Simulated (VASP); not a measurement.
Method: PBEsol GGA, VASP's PBE PAW potentials (set 64) (plane waves; VASP).

VASP ran on this input.

**KPOINTS**
```
k-points along high-symmetry lines
15
Line-mode
Reciprocal
  0.000000   0.000000   0.000000 ! GAMMA
  0.000000   0.500000   0.000000 ! X

  0.000000   0.500000   0.000000 ! X
  0.500000   0.500000   0.000000 ! M

  0.500000   0.500000   0.000000 ! M
  0.000000   0.000000   0.000000 ! GAMMA

  0.000000   0.000000   0.000000 ! GAMMA
  0.500000   0.500000   0.500000 ! R

  0.500000   0.500000   0.500000 ! R
  0.000000   0.500000   0.000000 ! X

  0.500000   0.500000   0.500000 ! R
  0.500000   0.500000   0.000000 ! M
```

**INCAR**
```
LCHARG=.False.
LWAVE=.False.
GGA=PS   ! PBEsol
ISMEAR=0   ! Gaussian
NELM=100
LREAL=.False.
ENCUT=400
SIGMA=0.05   ! width (eV)
ALGO=Normal
LORBIT=11   ! lm-projected
LMAXMIX=6   ! l cut-off of mixed one-centre charges
SYSTEM=WSe
PREC=Accurate
ICHARG=11   ! fixed density
LASPH=.True.
EDIFF=1E-7   ! SCF stop (eV)
```

**POSCAR**
```
WSe
3.1153830
  0.9999999103   0.0000000000   0.0000000000
  0.0000000000   0.9999999103   0.0000000000
  0.0000000000   0.0000000000   0.9999999103
W Se
1 1
Cart
  0.0000000000   0.0000000000   0.0000000000
  0.4999999551   0.4999999551   0.4999999551
```

POTCAR, in this order: W_sv Se (PBE.64 set). Program: vasp_std. Read from the step before: CHGCAR.

Output

File OSZICAR:
```
       N       E                     dE             d eps       ncg     rms          rms(c)
DAV:   1     0.116099140511E+03    0.11610E+03   -0.92753E+03  2528   0.127E+03
DAV:   2    -0.123727600593E+02   -0.12847E+03   -0.12555E+03  3018   0.330E+02
DAV:   3    -0.161617354483E+02   -0.37890E+01   -0.37249E+01  3048   0.528E+01
DAV:   4    -0.161881464110E+02   -0.26411E-01   -0.26391E-01  2712   0.487E+00
DAV:   5    -0.161883789278E+02   -0.23252E-03   -0.23248E-03  2958   0.462E-01
DAV:   6    -0.161883828274E+02   -0.38995E-05   -0.39000E-05  2766   0.590E-02
DAV:   7    -0.161883829162E+02   -0.88800E-07   -0.87846E-07  2958   0.830E-03
   1 F= -.16188383E+02 E0= -.16187507E+02  d E =-.175214E-02
```

### OUTCAR
```
 val. band max:       11.8126141305   @ k =   0.4286   0.5000   0.0000

 cond. band min:      11.8581676351   @ k =   0.2500   0.2500   0.2500



 k-point     1 :       0.0000    0.0000    0.0000
  band No.  band energies     occupation
      1     -63.0947      2.00000
      2     -27.2312      2.00000
      3     -27.2312      2.00000
      4     -27.2312      2.00000
      5      -6.3014      2.00000
      6       7.0476      2.00000
      7       7.0476      2.00000
      8       8.9208      2.00000
      9       8.9208      2.00000
     10       8.9208      2.00000
     11      12.1752      0.00000
     12      12.1752      0.00000
     13      12.1752      0.00000
     14      13.0081      0.00000

 k-point     2 :       0.0000    0.0357    0.0000
  band No.  band energies     occupation
      1     -63.0945      2.00000
      2     -27.2351      2.00000
      3     -27.2308      2.00000
      4     -27.2308      2.00000
      5      -6.2823      2.00000
      6       6.9653      2.00000
      7       7.0585      2.00000
      8       8.8813      2.00000
      9       8.8813      2.00000
     10       8.9027      2.00000
     11      12.1800      0.00000
     12      12.2247      0.00000
     13      12.2247      0.00000
     14      13.1397      0.00000

 k-point     3 :       0.0000    0.0714    0.0000
  band No.  band energies     occupation
      1     -63.0941      2.00000
      2     -27.2463      2.00000
      3     -27.2298      2.00000
      4     -27.2298      2.00000
      5      -6.2254      2.00000
      6       6.7098      2.00000
      7       7.0910      2.00000
      8       8.7706      2.00000
      9       8.7706      2.00000
     10       8.8982      2.00000
     11      12.1943      0.00000
     12      12.3664      0.00000
     13      12.3664      0.00000
     14      13.4909      0.00000

 k-point     4 :       0.0000    0.1071    0.0000
  band No.  band energies     occupation
      1     -63.0934      2.00000
...
```

This cell is a metal: band 10 crosses the Fermi level between Γ and X. The "val. band max" and "cond. band min" lines only give the sampled levels nearest to the Fermi level, not the edges of a gap. The density is held fixed in this step, so its total energy and stress have no physical meaning. Unless said otherwise, spin-orbit coupling is left out, though it shifts the bands of the heavy elements here.

The structure was generated: WSe was put into the CsCl type type (Pm-3m), which need not be its known phase. It was relaxed first, which changed the volume by -39 %.
